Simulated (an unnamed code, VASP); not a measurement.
**Cross-check of Ni (Ni slab, plane (1, 1, 1)) between VASP and the unnamed code**

One calculation is typed for both programs; each brings its own data sets. How far apart do they land? Of the first pair: The structure shown is the start of the unnamed-code relaxation below; VASP solves that cell, so the two are compared at the walk's first step.

Method: plane waves, with VASP 6.6.1 beside it; PBE, in the unnamed code.

## 1. The starting structure

The cell holds 10 atoms: 10 Ni. Its edges and angles: a = 2.492 Å, b = 2.492 Å, c = 29.311 Å, α = 90.0°, β = 90.0°, γ = 120.0°. Vacuum lies along c.

## 2. The unnamed code: relaxation, PBE

The unnamed code runs on its default PAW (the set named soft_2) files.

The two programs are compared at the cell with which this relaxation starts, whose forces are those of its first step.

The input, input.yaml:

```yaml
crystal:
  lattice:
    - [2.4918442969, 0.0, 0.0]
    - [-1.2459221485, 2.1580004634, 0.0]
    - [0.0, 0.0, 29.3112411374]
  atoms:
    - { symbol: Ni, position: [0.9999999999, 0.0, 0.1705830189], spin: 1.0 }
    - { symbol: Ni, position: [0.3333333332, 0.6666666667, 0.2399960587], spin: 1.0 }
    - { symbol: Ni, position: [0.6666666666, 0.3333333333, 0.3094090985], spin: 1.0 }
    - { symbol: Ni, position: [0.9999999999, 0.0, 0.3788221384], spin: 1.0 }
    - { symbol: Ni, position: [0.3333333333, 0.6666666667, 0.4482351782], spin: 1.0 }
    - { symbol: Ni, position: [0.6666666666, 0.3333333333, 0.517648218], spin: 1.0 }
    - { symbol: Ni, position: [1.0, 0.0, 0.5870612579], spin: 1.0 }
    - { symbol: Ni, position: [0.3333333333, 0.6666666667, 0.6564742977], spin: 1.0 }
    - { symbol: Ni, position: [0.6666666667, 0.3333333333, 0.7258873375], spin: 1.0 }
    - { symbol: Ni, position: [0.0, 0.0, 0.7953003774], spin: 1.0 }
magnetization:
  spin_polarized: true
kpoints:
  mp_grid: { grid: [11, 11, 1] }
hamiltonian:
  xc: pbe
scf:
  occupations: { method: fermi_dirac, width: 0.1 }
relax:
  f_tol: 0.03
  max_steps: 80
  constraints: [{ sites: [0, 1] }]
```

Run with:

```console
dft run input.yaml --threads 8 --pin off --max-ram 15360MiB --backend cpu --events-out ev --progress --plain --runs-dir out
```

Numbers of over 12 decimals in the logs are rounded to 6 here.

What it wrote:

```text
Warning: crystal.symmetry: narrowed to the stabiliser of the relax constraints — unitary ops 12 → 6; lowered at sites 0, 1, 8, 9 (the operations that carried what is held of a site onto what its image site leaves free; the constrained walk keeps no symmetry that its constraints do not admit)
Engine: dft, aarch64-unknown-linux-gnu
Pseudopotentials: kind: paw
Pseudopotential: Ni, paw, valence charge 18, recommended cutoff 420 eV (normal), Ni.paw
Functional definition: PBE
  parameter kappa = 0.804
  parameter beta = 0.066725
  exchange = pbe_x(kappa = kappa, mu = beta*pi^2/3)
  correlation = pbe_c(beta = beta)
Crystal: 10 atoms, lattice volume = 157.618 Å³
Basis set: ecut = 420 eV, 2971 PW (Γ), exchange–correlation on 36×36×400 points (8 copies of the dense FFT grid, shifted against one another)
Bands: 114, of which v1, the nominal top of the filled ones, is band 90 counted from 1 (89 counted from 0)
Symmetry: 6 space group operations
k-points: 16 of 121 (time reversal used)
Non-local potential: Ni, projectors of the file, l = 0: 3, l = 1: 2, l = 2: 3, l = 3: 1
PAW form: soft (Blöchl's): semilocal exchange-correlation on the pseudo side does not see the compensation charge
PAW one-centre angular grid: Ni, 590 points (default); XC on 64 Gauss nodes
Initial density: superposition of atomic densities (neutral atoms: chi_scale 0, normalization atom)
Starting moments: Σ|m| = 10 μB on 10 of 10 sites
Initial wavefunctions: pseudopotential atomic-orbital guess
Functional: x = pbe(κ = 0.804, μ = 0.219515), c = pbe(β = 0.066725)
SCF iter   1: F=—  HF=-58388.048398 eV  |F-HF|=—  |Δ(HF+E_count)|=         —  Δρ=4.28e-2 (↑1.98e-2 ↓4.28e-2)  dr2=7.83e0  dr2_m=2.55e-1  M=9.159 μB ∫|m|=9.744 μB  β_m=0.30  ethr=3.10e-3  ⟨swp⟩=6.4  Hψ=14058  notcnv=0  defer=195
Mixer restart at iter 1: flushing history
preconditioner: auto → LDOS  [metal: Δε(μ)=0.001 eV  Ē_g=8.496 eV  σ=0.100 eV  W_gap=0.00  n_scr=26 (ndim 8)  ℏωp=29.6 eV  f_vac=0.279  D(μ)=16.36/eV (n_scr^D=214)]
spin=Collinear: LDOS preconditioning applied to the charge; magnetization (m = ρ↑ − ρ↓) channel mixes plain (no charge-response kernel on spin).
SCF iter   2: F=—  HF=-58388.163539 eV  |F-HF|=—  |Δ(HF+E_count)|=   1.15e-1  Δρ=1.86e-2 (↑1.86e-2 ↓1.47e-2)  dr2=8.71e-1  dr2_m=6.75e-2  M=8.616 μB ∫|m|=9.370 μB  β_m=0.29  ethr=3.10e-3  ⟨swp⟩=2.6  Hψ=5949  notcnv=0  defer=275
SCF iter   3: F=—  HF=-58390.944709 eV  |F-HF|=—  |Δ(HF+E_count)|=    2.78e0  Δρ=1.07e-2 (↑8.63e-3 ↓1.07e-2)  dr2=2.68e-1  dr2_m=3.66e-2  M=8.367 μB ∫|m|=9.192 μB  β_m=0.54  ethr=4.84e-4  ⟨swp⟩=2.4  Hψ=5828  notcnv=0  defer=273
SCF iter   4: F=—  HF=-58395.173755 eV  |F-HF|=—  |Δ(HF+E_count)|=         —  Δρ=2.87e-2 (↑1.27e-2 ↓2.87e-2)  dr2=3.09e-1  dr2_m=5.98e-1  M=6.701 μB ∫|m|=7.670 μB  β_m=0.54  ethr=1.49e-4  ⟨swp⟩=2.5  Hψ=7071  notcnv=0  defer=278
SCF iter   5: F=—  HF=-58395.671781 eV  |F-HF|=—  |Δ(HF+E_count)|=   4.98e-1  Δρ=1.90e-2 (↑6.47e-3 ↓1.90e-2)  dr2=2.06e-1  dr2_m=2.14e-1  M=6.543 μB ∫|m|=7.495 μB  β_m=0.77  ethr=1.49e-4  ⟨swp⟩=2.1  Hψ=4975  notcnv=0  defer=278
SCF iter   6: F=—  HF=-58396.355505 eV  |F-HF|=—  |Δ(HF+E_count)|=   6.84e-1  Δρ=1.19e-2 (↑1.19e-2 ↓1.17e-2)  dr2=6.81e-1  dr2_m=3.62e-3  M=6.329 μB ∫|m|=7.265 μB  β_m=0.53  ethr=1.15e-4  ⟨swp⟩=2.4  Hψ=7059  notcnv=0  defer=292
SCF iter   7: F=—  HF=-58396.182024 eV  |F-HF|=—  |Δ(HF+E_count)|=   1.73e-1  Δρ=1.57e-3 (↑1.57e-3 ↓1.26e-3)  dr2=8.44e-3  dr2_m=7.82e-4  M=6.312 μB ∫|m|=7.246 μB  β_m=0.55  ethr=1.15e-4  ⟨swp⟩=2.2  Hψ=7190  notcnv=0  defer=301
SCF iter   8: F=—  HF=-58396.185685 eV  |F-HF|=—  |Δ(HF+E_count)|=   3.66e-3  Δρ=8.76e-4 (↑8.76e-4 ↓4.88e-4)  dr2=2.57e-3  dr2_m=2.48e-4  M=6.303 μB ∫|m|=7.240 μB  β_m=0.72  ethr=4.69e-6  ⟨swp⟩=3.0  Hψ=5866  notcnv=0  defer=301
SCF iter   9: F=—  HF=-58396.185659 eV  |F-HF|=—  |Δ(HF+E_count)|=   2.57e-5  Δρ=5.22e-4 (↑3.81e-4 ↓5.22e-4)  dr2=9.27e-4  dr2_m=3.20e-5  M=6.295 μB ∫|m|=7.231 μB  β_m=0.63  ethr=1.43e-6  ⟨swp⟩=2.0  Hψ=5413  notcnv=0  defer=301
[...]
Initial density: handed on by an earlier stage of this run
Starting moments: Σ|m| = 10 μB on 10 of 10 sites; this step starts from the density that it was given
Initial wavefunctions: those handed on with the density
[...]
preconditioner: auto → LDOS  [metal: Δε(μ)=0.005 eV  Ē_g=8.684 eV  σ=0.100 eV  W_gap=0.01  n_scr=16 (ndim 8)  ℏωp=29.6 eV  f_vac=0.287  D(μ)=17.00/eV (n_scr^D=226)]
spin=Collinear: LDOS preconditioning applied to the charge; magnetization (m = ρ↑ − ρ↓) channel mixes plain (no charge-response kernel on spin).
[...]
SCF 2 converged in 10 iterations: F = -58396.188031 eV  dr2 = 6.93e-7
relax step   2: F+E_penalty+E_count = -58396.18803100 eV  Δ(F+E_penalty+E_count) = -1.819e-3 eV  max|allowed force component| = 9.599e-2 eV/Å  Δτ_max = 0.0229 Å  (10 SCF iters, dr2 threshold 1.63e-6 eV, accepted)
[...]
preconditioner: auto → LDOS  [metal: Δε(μ)=0.007 eV  Ē_g=8.691 eV  σ=0.100 eV  W_gap=0.02  n_scr=16 (ndim 8)  ℏωp=29.6 eV  f_vac=0.288  D(μ)=16.98/eV (n_scr^D=226)]
spin=Collinear: LDOS preconditioning applied to the charge; magnetization (m = ρ↑ − ρ↓) channel mixes plain (no charge-response kernel on spin).
[...]
SCF iter   3: F=—  HF=-58396.188806 eV  |F-HF|=—  |Δ(HF+E_count)|=   6.33e-4  Δρ=5.62e-4 (↑2.87e-4 ↓5.62e-4)  dr2=2.39e-4  dr2_m=1.22e-4  M=6.300 μB ∫|m|=7.228 μB  β_m=0.43  ethr=2.54e-6  ⟨swp⟩=2.0  Hψ=5064  notcnv=0  defer=300
SCF iter   4: F=—  HF=-58396.188969 eV  |F-HF|=—  |Δ(HF+E_count)|=   1.63e-4  Δρ=2.93e-4 (↑1.91e-4 ↓2.93e-4)  dr2=1.26e-4  dr2_m=4.54e-5  M=6.299 μB ∫|m|=7.227 μB  β_m=0.46  ethr=1.33e-7  ⟨swp⟩=2.5  Hψ=6576  notcnv=0  defer=300
SCF iter   5: F=—  HF=-58396.189007 eV  |F-HF|=—  |Δ(HF+E_count)|=   3.77e-5  Δρ=1.06e-4 (↑7.04e-5 ↓1.06e-4)  dr2=2.32e-5  dr2_m=6.37e-6  M=6.299 μB ∫|m|=7.227 μB  β_m=0.48  ethr=7.00e-8  ⟨swp⟩=2.1  Hψ=4988  notcnv=0  defer=300
SCF iter   6: F=—  HF=-58396.189006 eV  |F-HF|=—  |Δ(HF+E_count)|=   6.18e-7  Δρ=3.70e-5 (↑3.70e-5 ↓2.60e-5)  dr2=6.58e-6  dr2_m=8.66e-7  M=6.298 μB ∫|m|=7.226 μB  β_m=0.49  ethr=1.29e-8  ⟨swp⟩=2.1  Hψ=6394  notcnv=0  defer=300
SCF iter   7: F=—  HF=-58396.189007 eV  |F-HF|=—  |Δ(HF+E_count)|=   9.49e-7  Δρ=2.60e-5 (↑1.51e-5 ↓2.60e-5)  dr2=1.22e-6  dr2_m=3.35e-7  M=6.298 μB ∫|m|=7.226 μB  β_m=0.52  ethr=3.66e-9  ⟨swp⟩=2.0  Hψ=5058  notcnv=0  defer=300
SCF iter   8: F=—  HF=-58396.189008 eV  |F-HF|=—  |Δ(HF+E_count)|=   5.73e-7  Δρ=9.86e-6 (↑9.86e-6 ↓9.84e-6)  dr2=8.30e-7  dr2_m=8.44e-8  M=6.298 μB ∫|m|=7.225 μB  β_m=0.52  ethr=6.80e-10  ⟨swp⟩=2.7  Hψ=6680  notcnv=0  defer=300
SCF iter   9: F=—  HF=-58396.189008 eV  |F-HF|=—  |Δ(HF+E_count)|=   1.89e-7  Δρ=5.52e-6 (↑4.33e-6 ↓5.52e-6)  dr2=1.10e-7  dr2_m=1.64e-8  M=6.298 μB ∫|m|=7.225 μB  β_m=0.49  ethr=4.61e-10  ⟨swp⟩=2.2  Hψ=4820  notcnv=0  defer=300
SCF iter  10: F=—  HF=-58396.189008 eV  |F-HF|=—  |Δ(HF+E_count)|=   3.55e-8  Δρ=2.44e-6 (↑1.91e-6 ↓2.44e-6)  dr2=8.58e-9  dr2_m=5.31e-9  M=6.298 μB ∫|m|=7.225 μB  β_m=0.57  ethr=6.10e-11  ⟨swp⟩=2.1  Hψ=5345  notcnv=0  defer=300
SCF iter  11: F=—  HF=-58396.189008 eV  |F-HF|=—  |Δ(HF+E_count)|=   2.45e-8  Δρ=5.20e-6 (↑1.43e-6 ↓5.20e-6)  dr2=1.89e-7  dr2_m=7.03e-9  M=6.297 μB ∫|m|=7.225 μB  β_m=0.57  ethr=4.77e-12  ⟨swp⟩=2.8  Hψ=7279  notcnv=0  defer=300
SCF iter  12: F=-58396.189008 eV  HF=-58396.189008 eV  |F-HF|=3.67e-8  |Δ(HF+E_count)|=   3.15e-9  Δρ=3.62e-6 (↑1.19e-6 ↓3.62e-6)  dr2=4.15e-8  dr2_m=2.72e-9  M=6.297 μB ∫|m|=7.225 μB  ethr=4.77e-12  ⟨swp⟩=2.3  Hψ=11032  notcnv=0
SCF 3 converged in 12 iterations: F = -58396.189008 eV  dr2 = 4.15e-8
relax step   3: F+E_penalty+E_count = -58396.18900778 eV  Δ(F+E_penalty+E_count) = -9.768e-4 eV  max|allowed force component| = 3.326e-3 eV/Å  Δτ_max = 0.0336 Å  (12 SCF iters, accepted)
SCF converged after 12 iterations
Magnetization: 6.2975 μB (93.1487 up, 86.8513 down)
Absolute magnetization: 7.2328 μB (∫|ρ↑−ρ↓|, with the PAW one-centre terms)
Spin contamination: 0.0802 ħ² per cell (⟨S²⟩ above its minimum at these occupations)
Per-site moments (μB) at R_I (Å): [(0.713352, 1.027886), (0.692251, 1.025911), (0.653675, 1.025911), (0.642621, 1.026785), (0.644783, 1.026439), (0.644728, 1.026439), (0.642518, 1.026744), (0.652115, 1.026635), (0.691749, 1.017685), (0.712499, 1.017685)]
Free energy (F): -58396.189008 eV
Harris-Foulkes:  -58396.189008 eV  (|F-HF|=3.67e-8)
Internal energy: -58395.638125 eV  (E = F + TS)
E sigma→0 (E₀):  -58395.913566 eV
Entropy (-TS):   -0.550883 eV (-55.088 meV/atom)
Fermi energy:    11.026284 eV
--- Per-component energies (eV) ---
  E_band       = -4117.299085
  E_kinetic    = 2818.149761
  E_local      = -290745.434882  (includes V_loc(G=0)·N_el)
  E_nonlocal   = 6361.295379
  E_hartree    = 141898.383837
  E_xc         = -844.761720
  E_vxc        = -1089.021914  (∫ρ·V_xc dr)
  E_paw        = -16301.063168  (= ΣΔE_a)
  E_vpaw       = -5259.084323  (= ΣTr[D̂ρ^β])
  E_aug_tail   = 0.005545  (compensation charges beyond the density's cutoff)
  E_ewald      = 98417.787123
  E_smearing   = -0.550883  (= −TS)
  E_closure    = 0.000000  (closes the sum)
  Σ components = -58396.189008   (vs F -58396.189008, Δ=0.00e0)
--- Forces (eV/Å), atoms counted from 1 ---
  atom   1  Ni     0.00000000     0.00000000     0.15890491
  atom   2  Ni    -0.00000000    -0.00000000    -0.15837118
  atom   3  Ni    -0.00000000     0.00000000     0.00026163
  atom   4  Ni    -0.00000000     0.00000000    -0.00019523
  atom   5  Ni     0.00000000     0.00000000    -0.00015675
  atom   6  Ni     0.00000000    -0.00000000    -0.00010100
  atom   7  Ni     0.00000000    -0.00000000     0.00077208
  atom   8  Ni     0.00000000    -0.00000000    -0.00079904
  atom   9  Ni    -0.00000000     0.00000000    -0.00332598
  atom  10  Ni    -0.00000000     0.00000000     0.00303921
  max |Σ_I F_I| component: 2.87e-5 eV/Å
--- Relaxed structure (3 steps of the walk, 3 accepted, 0 SCFs on fresh bases) ---
  F+E_penalty+E_count = -58396.18900778 eV   max|allowed force component| = 3.326e-3 eV/Å
  atoms:
    - { symbol: Ni, position: [1.0, 0.0, 0.17058301887] }
    - { symbol: Ni, position: [0.333333, 0.666667, 0.239996] }
    - { symbol: Ni, position: [0.666667, 0.333333, 0.309209] }
    - { symbol: Ni, position: [1.0, -1.3569125536723705e-19, 0.378510] }
    - { symbol: Ni, position: [0.333333, 0.666667, 0.447828] }
    - { symbol: Ni, position: [0.666667, 0.333333, 0.517095] }
    - { symbol: Ni, position: [1.0, -2.831296144216565e-19, 0.586411] }
    - { symbol: Ni, position: [0.333333, 0.666667, 0.655708] }
    - { symbol: Ni, position: [0.666667, 0.333333, 0.724995] }
    - { symbol: Ni, position: [-1.2695782125337049e-17, -8.395792461352381e-19, 0.793372] }
```

It took 45 s on 8 threads of Arm Neoverse V1, shared host; peak memory 1.2 GiB.

The column dr2 measures how far the density is from self-consistency, as an energy; F and HF (Harris–Foulkes) agree once it is small.

(Part 1 of 2 ends here.)

[Lines on the potential files, build, host, timing and source positions are cut from VASP's logs without a mark.]

[Logs are printed without paths, hosts, clocks, repeated set-up lines and the standing remarks that a program may print on its own settings, such as how far it seeks lower states.]

[Hosts, paths, dates, database ids (printed as entryN), source tags and the programs' standing remarks are cut or masked in the printed files.]

[VASP runs that did not converge can be left out without a line of their own.]
